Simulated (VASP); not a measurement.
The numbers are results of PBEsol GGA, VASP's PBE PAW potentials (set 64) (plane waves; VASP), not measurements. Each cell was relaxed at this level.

Which of these has an unstable (imaginary) mode at Γ?
(A) CaAlSiH, P3m1 (156)
(B) Ag2S, Cmce (64)
(C) SnS, Pnma (62)
(D) MgS, Fm-3m (225)

B, Ag2S, Cmce (64). Its optical Γ-point modes are 104i, 16, 35, 37, 69, 77, 81, 95, 111, 116, 116, 125, 177, 196, 235 cm⁻¹.
